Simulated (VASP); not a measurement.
The input files of a VASP run:

POSCAR:
```
Sr
1
    0.0000000000     3.1008000000     3.1008000000
    3.1008000000     0.0000000000     3.1008000000
    3.1008000000     3.1008000000     0.0000000000
Sr
1
Direct
  0.0000000000   0.0000000000   0.0000000000
```

INCAR:
```
SYSTEM = Sr
PREC = Accurate
ENCUT = 400
EDIFF = 1E-6
NELM = 60
ALGO = Normal
LREAL = .FALSE.
LASPH = .TRUE.
ISMEAR = 1
SIGMA = 0.1
GGA = PE
LMAXMIX = 4
LWAVE = .FALSE.
LCHARG = .FALSE.
ISIF = 2
IMIX = 1
AMIX = 1.2
BMIX = 0.0001
```

### KPOINTS
```
Automatic mesh
0
Gamma
8 8 8
0 0 0
```

POTCAR, in this order: Sr_sv (PBE.64 set). Program: vasp_std.

Problem. One choice in this input is risky. Which, and does it do harm here?

Solution. The risk: simple mixing (IMIX = 1) with AMIX above 1 overshoots. Here it does little harm: the run (PBE GGA, plane waves, VASP's PBE PAW potentials (set 64)) converges to the same energy as with the default mixing, though the pressure is slightly off (-0.946 GPa against -0.930 GPa).
OSZICAR:
```
       N       E                     dE             d eps       ncg     rms          rms(c)
DAV:   1     0.308557111133E+02    0.30856E+02   -0.43185E+03   522   0.777E+02
DAV:   2    -0.286659402376E+00   -0.31142E+02   -0.30910E+02   583   0.148E+02
DAV:   3    -0.158557929262E+01   -0.12989E+01   -0.12618E+01   785   0.247E+01
DAV:   4    -0.162247858322E+01   -0.36899E-01   -0.36872E-01   778   0.402E+00
DAV:   5    -0.162293147212E+01   -0.45289E-03   -0.45269E-03   778   0.302E-01    0.104E+01
DAV:   6    -0.162817114460E+01   -0.52397E-02   -0.57809E-02   662   0.308E+00    0.302E+00
DAV:   7    -0.162655895842E+01    0.16122E-02   -0.40633E-03   698   0.771E-01    0.804E-01
DAV:   8    -0.162640228892E+01    0.15667E-03   -0.37260E-04   868   0.167E-01    0.228E-01
DAV:   9    -0.162638763808E+01    0.14651E-04   -0.81198E-05   794   0.662E-02    0.665E-02
DAV:  10    -0.162638216635E+01    0.54717E-05   -0.26315E-05   652   0.370E-02    0.178E-02
DAV:  11    -0.162638311217E+01   -0.94582E-06   -0.14054E-05   593   0.313E-02    0.568E-03
DAV:  12    -0.162638179019E+01    0.13220E-05   -0.84026E-06   601   0.226E-02    0.844E-03
DAV:  13    -0.162638253149E+01   -0.74130E-06   -0.57487E-06   585   0.189E-02
   1 F= -.16263825E+01 E0= -.16263244E+01  d E =-.174288E-03
```

The compound is Sr in the fcc structure. The cell was not relaxed at this level.
